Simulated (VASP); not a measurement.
# AgF (P6_3mc) in VASP: notebook

Runs on AgF. Level: r2SCAN. Tasks: single point.

All numbers are computed with VASP 6.6.1; they aren't measurements. Logs are shortened: lines on timing, memory, paths and dates and some standing lists are left out, and cuts for length are marked.

## 1. The cell of the first run

Symmetry: P6_3mc, No. 186, hexagonal system. Conventional cell: a = 3.086 Å, b = 3.086 Å, c = 7.444 Å, α = 90.00°, β = 90.00°, γ = 120.00°. Within 2.8 Å of Ag (site symmetry 3m) lie 4 F at 2.15 to 2.38 Å. Within 2.8 Å of F (site symmetry 3m) lie 4 Ag at 2.15 to 2.38 Å.

## 2. Single point, r2SCAN

File POSCAR:

```
AgF
1.0
    3.0859288886      0.0000000000      0.0000000000
   -1.5429644443      2.6724928118      0.0000000000
    0.0000000000      0.0000000000      7.4438726084
Ag F
2 2
Direct
    0.3333333333      0.6666666667      0.0432209601
    0.6666666667      0.3333333333      0.5432209601
    0.3333333333      0.6666666667      0.3317790399
    0.6666666667      0.3333333333      0.8317790399
```

File INCAR.step1:

```
PREC = Accurate ; ENCUT = 770
ISMEAR = 0 ; SIGMA = 0.01
LREAL = False ; LASPH = True
NELM = 120 ; NBANDS = 34
GGA = PE ; ALGO = Normal
EDIFF = 1E-5 ; LWAVE = True
LCHARG = False ; GGA_COMPAT = False
```

File INCAR.step2:

```
PREC = Accurate ; ENCUT = 770
EDIFF = 1E-6 ; ISMEAR = 0
SIGMA = 0.01 ; LREAL = False
LASPH = True ; NELM = 120
ALGO = Normal ; ISIF = 2
LWAVE = False ; LCHARG = True
METAGGA = R2SCAN ; LMIXTAU = True
LELF = True ; LVHAR = True
NBANDS = 34 ; ISTART = 1
GGA_COMPAT = False
```

File KPOINTS:

```
Automatic mesh
0
Gamma
  5 5 5
```

Potentials or basis: VASP PAW PBE potentials, release 64 (Ag_sv_GW, F).

On the command line:

```
> cat potpaw_PBE.64/Ag_sv_GW/POTCAR potpaw_PBE.64/F/POTCAR > POTCAR
> cp INCAR.step1 INCAR
> mpirun -np 1 vasp_std > vasp.out
> cp INCAR.step2 INCAR
> mpirun -np 1 vasp_std > vasp.out
```

OUTCAR:

```text
PREC = Accurate
   ENCUT = 770
   EDIFF = 1E-6
   ISMEAR = 0
   LREAL = False
   LASPH = True
   NELM = 120
   ISIF = 2
   METAGGA = R2SCAN
   ISTART = 1

 ion  position               nearest neighbor table
   1  0.333  0.667  0.043-   3 2.15
   2  0.667  0.333  0.543-   4 2.15
   3  0.333  0.667  0.332-   1 2.15
   4  0.667  0.333  0.832-   2 2.15

  LATTYP: Found a hexagonal cell.
 ALAT       =     3.0859288886
 C/A-ratio  =     2.4121983614

  Lattice vectors:

 A1 = (   3.0859288886,   0.0000000000,   0.0000000000)
 A2 = (  -1.5429644443,   2.6724928118,   0.0000000000)
 A3 = (   0.0000000000,   0.0000000000,   7.4438726084)

Analysis of symmetry for initial positions (statically):
=====================================================================
 Subroutine PRICEL returns:
 Original cell was already a primitive cell.

 Routine SETGRP: Setting up the symmetry group for a
 hexagonal supercell.

 Subroutine GETGRP returns: Found 12 space group operations
 (whereof  6 operations were pure point group operations)
 out of a pool of 24 trial point group operations.

The static configuration has the point symmetry C_3v.
 The point group associated with its full space group is C_6v.

Analysis of symmetry for dynamics (positions and initial velocities):
=====================================================================
 Subroutine PRICEL returns:
 Original cell was already a primitive cell.

 Routine SETGRP: Setting up the symmetry group for a
 hexagonal supercell.

 Subroutine GETGRP returns: Found 12 space group operations
 (whereof  6 operations were pure point group operations)
 out of a pool of 24 trial point group operations.

The dynamic configuration has the point symmetry C_3v.
 The point group associated with its full space group is C_6v.

 Subroutine INISYM returns: Found 12 space group operations
 (whereof  6 operations are pure point group operations),
 and found     1 'primitive' translations

----------------------------------------------------------------------------------------

                                     Primitive cell

  volume of cell :      61.3905

[... 75 lines left out ...]
   ICHARG =      0    charge: 1-file 2-atom 10-const
   ISPIN  =      1    spin polarized calculation?
   LNONCOLLINEAR =      F non collinear calculations
   LSORBIT =      F    spin-orbit coupling
   LASPH  =      T    aspherical Exc in radial PAW
   ENCUT  =  770.0 eV  56.59 Ry    7.52 a.u.   6.98  6.98 16.84*2*pi/ulx,y,z
   NELM   =    120;   NELMIN=  2; NELMDL=  0     # of ELM steps
   EDIFF  = 0.1E-05   stopping-criterion for ELM
   LREAL  =      F    real-space projection
   EDIFFG = 0.1E-04   stopping-criterion for IOM
   NSW    =      0    number of steps for IOM
   IBRION =     -1    ionic relax: 0-MD 1-quasi-New 2-CG
   NFREE  =      0    steps in history (QN), initial steepest desc. (CG)
   ISIF   =      2    stress and relaxation
   ISYM   =      2    0-nonsym 1-usesym 2-fastsym
   POTIM  = 0.5000    time-step for ionic-motion
   TEBEG  =    0.0;   TEEND  =   0.0 temperature during run
   PSTRESS=    0.0 pullay stress
   NELECT =      52.0000    total number of electrons
   NUPDOWN=      -1.0000    fix difference up-down
   EMIN   =  10.00;   EMAX   =-10.00  energy-range for DOS
   EFERMI =   0.00;   METHOD = LEGACY
   ISMEAR =     0;   SIGMA  =   0.01  broadening in eV -4-tet -1-fermi 0-gaus
   EFERMI_NEDOS =   21; number of points for ismear=-14 and -15
   IALGO  =     38    algorithm
   IMIX   =      4    mixing-type and parameters
     AMIX     =   0.40;   BMIX     =  1.00
     AMIX_MAG =   1.60;   BMIX_MAG =  1.00
  volume/ion in A,a.u.               =      15.35       103.57
  Fermi-wavevector in a.u.,A,eV,Ry     =   1.548967  2.927123 32.644439  2.399299
  Thomas-Fermi vector in A             =   2.653841
   LORBIT       =      0    0 simple, 1 ext, 2 COOP (PROOUT), +10 PAW based schemes
   METAGGA = R2SCAN    functional components
   LHFCALC =     F    Hartree Fock is set to
   AEXX    =    0.0000 exact exchange contribution
   IVDW    =     0    specifies the selected vdW correction
   LEPSILON=     F    determine dielectric tensor
   LRPA    =     F    only Hartree local field effects (RPA)
 non-spin polarized calculation
 Gauss-broadening in eV      SIGMA  =   0.01
  energy-cutoff  :      770.00
  volume of cell :       61.39
 maximum number of plane-waves:      2993
 NGX is ok and might be reduce to    28
   NGX = 13   NGY = 13   NGZ = 33

 number of electron      51.9999998 magnetization

 Free energy of the ion-electron system (eV)
  ---------------------------------------------------
  ext. energy  EPLUGINS =         0.00000000
  ---------------------------------------------------
  free energy    TOTEN  =       -49.10102514 eV

  energy without entropy =      -49.10102514  energy(sigma->0) =      -49.10102514

 E-fermi :   1.7362     XC(G=0): -11.1676

 val. band max:        1.6230720281   @ k =   0.4000   0.0000   0.0000
 cond. band min:       2.3586965618   @ k =   0.0000   0.0000   0.0000
 fundamental gap:      0.7356245337
 Fermi energy:         1.7361924080

 k-point     1 :       0.0000    0.0000    0.0000
  band No.  band energies     occupation
      1     -90.2173      2.00000
      2     -90.2172      2.00000
      3     -52.8789      2.00000
      4     -52.8789      2.00000
      5     -52.8788      2.00000
      6     -52.8788      2.00000
[... 544 lines left out ...]
     33      15.7898      0.00000
     34      16.2165      0.00000

------------------------ aborting loop because EDIFF is reached ----------------------------------------

  FORCE on cell =-STRESS in cart. coord.  units (eV):
  Direction    XX          YY          ZZ          XY          YZ          ZX
  --------------------------------------------------------------------------------------
  -------------------------------------------------------------------------------------
  Total       -0.1092652     -0.1092652     -0.1289843     -0.0000000      0.0000000     -0.0000000
  in kB       -2.8516153     -2.8516153     -3.3662465     -0.0000000      0.0000000     -0.0000000
  external PRESSURE =      -3.0231590 kB  Pullay stress =       0.0000000 kB

 VOLUME and BASIS-vectors are now :
 -----------------------------------------------------------------------------
  energy-cutoff  :      770.00
  volume of cell :       61.39
      direct lattice vectors                 reciprocal lattice vectors
     3.085928889  0.000000000  0.000000000     0.324051537  0.187091242  0.000000000
    -1.542964444  2.672492812  0.000000000     0.000000000  0.374182484  0.000000000
     0.000000000  0.000000000  7.443872608     0.000000000  0.000000000  0.134338677

 POSITION                                       TOTAL-FORCE (eV/Angst)
 -----------------------------------------------------------------------------------
     -0.00000      1.78166      0.32173         0.000000     -0.000000     -0.000167
      1.54296      0.89083      4.04367        -0.000000      0.000000     -0.000167
     -0.00000      1.78166      2.46972         0.000000     -0.000000      0.000167
      1.54296      0.89083      6.19166        -0.000000      0.000000      0.000167
 -----------------------------------------------------------------------------------
    total drift:                               -0.000001      0.000000     -0.002198

  FREE ENERGIE OF THE ION-ELECTRON SYSTEM (eV)
  ---------------------------------------------------
  free  energy   TOTEN  =       -49.1010251434 eV

  energy  without entropy=      -49.1010251434  energy(sigma->0) =      -49.10102514
```

OSZICAR.step1:

```text
N       E                     dE             d eps       ncg     rms          rms(c)
DAV:   1     0.127068948128E+04    0.12707E+04   -0.38274E+04  1052   0.234E+03
DAV:   2     0.108086411921E+03   -0.11626E+04   -0.10952E+04  1020   0.920E+02
DAV:   3    -0.917570914743E+01   -0.11726E+03   -0.11193E+03  1604   0.317E+02
DAV:   4    -0.140546854661E+02   -0.48790E+01   -0.48182E+01  1552   0.693E+01
DAV:   5    -0.141294986416E+02   -0.74813E-01   -0.74609E-01  1512   0.872E+00    0.129E+01
DAV:   6    -0.903090120751E+01    0.50986E+01   -0.21697E+01  1558   0.654E+01    0.679E+00
DAV:   7    -0.868689714943E+01    0.34400E+00   -0.14041E+00  1462   0.237E+01    0.327E+00
DAV:   8    -0.856039408781E+01    0.12650E+00   -0.51167E-01  1392   0.920E+00    0.734E-01
DAV:   9    -0.855251463099E+01    0.78795E-02   -0.37533E-02  1600   0.394E+00    0.215E-01
DAV:  10    -0.855328201334E+01   -0.76738E-03   -0.42491E-03  1368   0.580E-01    0.900E-02
DAV:  11    -0.855330793016E+01   -0.25917E-04   -0.20560E-04  1552   0.236E-01    0.237E-02
DAV:  12    -0.855330402532E+01    0.39048E-05   -0.39741E-05  1032   0.785E-02
   1 F= -.85533040E+01 E0= -.85533040E+01  d E =-.541067E-63
```

Run time: 2.5 min. Hardware: 1 thread of Intel Xeon Platinum 8488C (Sapphire Rapids), shared host; peak memory 0.27 GiB.

What came out:

```yaml
Free_energy: -49.1010 eV
Pressure: -0.3 GPa
Band_gap_on_the_k_mesh: 0.74 eV (least direct gap 1.18 eV)
```

Caveat: the k points lie up to 0.47 Å⁻¹ apart; the structure was generated, so it needn't be the stable form of AgF; semilocal functionals underestimate gaps, and a narrow one can read as zero; the PAW data sets were made with another functional, which shifts forces and pressure a little.

## 3. Single point, r2SCAN

POSCAR is that of step 2.

File INCAR.step1:

```
SYSTEM = AgF
ALGO = Normal
EDIFF = 1E-5
ENCUT = 770
GGA = PE
GGA_COMPAT = .False.
ISMEAR = 1
LASPH = .True.
LCHARG = .False.
LREAL = .False.
LWAVE = .True.
NBANDS = 34
NELM = 120
PREC = Accurate
SIGMA = 0.2
```

File INCAR.step2:

```
SYSTEM = AgF
ALGO = Normal
EDIFF = 1E-6
ENCUT = 770
GGA_COMPAT = .False.
ISIF = 2
ISMEAR = 1
ISTART = 1
LASPH = .True.
LCHARG = .False.
LMIXTAU = .True.
LREAL = .False.
LWAVE = .False.
METAGGA = R2SCAN
NBANDS = 34
NELM = 120
PREC = Accurate
SIGMA = 0.2
```

File KPOINTS:

```
k-points
0
Gamma
  6 6 2
  0 0 0
```

Potentials or basis: VASP PAW PBE potentials, release 64 (Ag_sv_GW, F).

On the command line:

```
> cat potpaw_PBE.64/Ag_sv_GW/POTCAR potpaw_PBE.64/F/POTCAR > POTCAR
> cp INCAR.step1 INCAR
> mpirun -np 1 vasp_std > vasp.out
> cp INCAR.step2 INCAR
> mpirun -np 1 vasp_std > vasp.out
```

Run time: 6.4 min. Hardware: 1 thread of Intel Xeon Platinum 8259CL at 2.50GHz (Skylake/Cascade Lake), shared host; peak memory 0.27 GiB.

It converged, with:

| Item | Value |
| --- | --- |
| Free energy | -49.0955 eV |
| Pressure | -0.3 GPa |
| Largest force | 0.010 eV/Å |
| Band gap on the k mesh | 0.75 eV (least direct gap 1.18 eV) |

Forces in eV/Å, atoms in the order of the input:
```
Ag   0.000  0.000  0.010
Ag   0.000  0.000  0.010
F    0.000  0.000 -0.010
F    0.000  0.000 -0.010
```

Levels at points of the mesh, in eV from the valence-band top:
| k point | band 22 | band 23 | band 24 | band 25 | band 26 | band 27 | band 28 | band 29 | band 30 | band 31 |
| --- | --- | --- | --- | --- | --- | --- | --- | --- | --- | --- |
| (0.00, 0.00, 0.00) | -1.62 | -1.34 | -1.34 | -0.44 | -0.44 | 0.75 | 4.03 | 6.49 | 12.05 | 14.21 |
| (0.50, 0.00, 0.00) | -1.03 | -0.96 | -0.27 | -0.21 | -0.16 | 5.60 | 5.92 | 7.27 | 8.58 | 12.15 |
| (0.00, 0.00, 0.50) | -1.92 | -0.78 | -0.78 | -0.78 | -0.78 | 2.08 | 2.08 | 9.04 | 9.04 | 17.92 |
| (0.50, 0.00, 0.50) | -1.06 | -0.69 | -0.69 | -0.36 | -0.36 | 5.65 | 5.65 | 7.86 | 7.86 | 13.53 |

Caveat: the k points lie up to 0.42 Å⁻¹ apart; the structure was generated, so it needn't be the stable form of AgF; semilocal functionals underestimate gaps, and a narrow one can read as zero; the PAW data sets were made with another functional, which shifts forces and pressure a little. A k mesh can miss the band edges.

## 4. Single point, r2SCAN

POSCAR is that of step 3.

File INCAR.step1:

```
ALGO = Normal
EDIFF = 1E-5
ENCUT = 770
GGA = PE
GGA_COMPAT = F
ISMEAR = 0
LASPH = T
LCHARG = F
LREAL = F
LWAVE = T
NBANDS = 34
NELM = 120
PREC = Accurate
SIGMA = 0.05
```

File INCAR.step2:

```
ALGO = Normal
EDIFF = 1E-6
ENCUT = 770
GGA_COMPAT = F
ISIF = 2
ISMEAR = 0
ISTART = 1
LASPH = T
LCHARG = F
LMIXTAU = T
LREAL = F
LWAVE = F
METAGGA = R2SCAN
NBANDS = 34
NELM = 120
PREC = Accurate
SIGMA = 0.05
```

File KPOINTS:

```
k-points
0
Gamma
  6 6 2
```

On the command line:

```
> cat potpaw_PBE.64/Ag_sv_GW/POTCAR potpaw_PBE.64/F/POTCAR > POTCAR
> cp INCAR.step1 INCAR
> mpirun -np 1 vasp_std > vasp.out
> cp INCAR.step2 INCAR
> mpirun -np 1 vasp_std > vasp.out
```

Wall time 3 min (1 thread of AMD EPYC 7R13 (Zen 3), shared host); peak memory 0.24 GiB.

The run converged. Its results:

- Free energy: -49.1002 eV
- Pressure: -0.3 GPa
- Band gap on the k mesh: 0.75 eV (least direct gap 1.18 eV)

Levels at points of the mesh, in eV from the valence-band top:
```
           k point  band 22  band 23  band 24  band 25  band 26  band 27  band 28  band 29  band 30  band 31
(0.00, 0.00, 0.00)    -1.62    -1.34    -1.34    -0.44    -0.44     0.75     4.03     6.49    12.05    14.21
(0.50, 0.00, 0.00)    -1.03    -0.96    -0.27    -0.21    -0.16     5.60     5.92     7.27     8.57    12.15
(0.00, 0.00, 0.50)    -1.92    -0.78    -0.78    -0.78    -0.78     2.08     2.08     9.04     9.04    17.92
(0.50, 0.00, 0.50)    -1.06    -0.69    -0.69    -0.36    -0.36     5.64     5.64     7.86     7.86    13.53
```

Caveat: the k points lie up to 0.42 Å⁻¹ apart; the structure was generated, so it needn't be the stable form of AgF; semilocal functionals underestimate gaps, and a narrow one can read as zero; the PAW data sets were made with another functional, which shifts forces and pressure a little. A k mesh can miss the band edges.

## 5. The runs side by side

```csv
k mesh,smearing,gap on the mesh (eV),pressure (GPa)
5 × 5 × 5,gaussian 0.01 eV,0.74,-0.3
6 × 6 × 2,methfessel-paxton 0.2 eV,0.75,-0.3
6 × 6 × 2,gaussian 0.05 eV,0.75,-0.3
```

Alike in all rows: task single point; level r2SCAN; potentials or basis VASP PAW PBE potentials, release 64 (Ag_sv_GW, F); no spin polarisation; cell as given; cutoff (eV) 770.

Caveats: all runs use coarse meshes; the structure was generated, so it needn't be the stable form of AgF; semilocal functionals underestimate gaps, and a narrow one can read as zero; the PAW data sets were made with another functional, which shifts forces and pressure a little.

Total energies depend on the potentials used, so only differences within one code and one set of settings carry meaning.
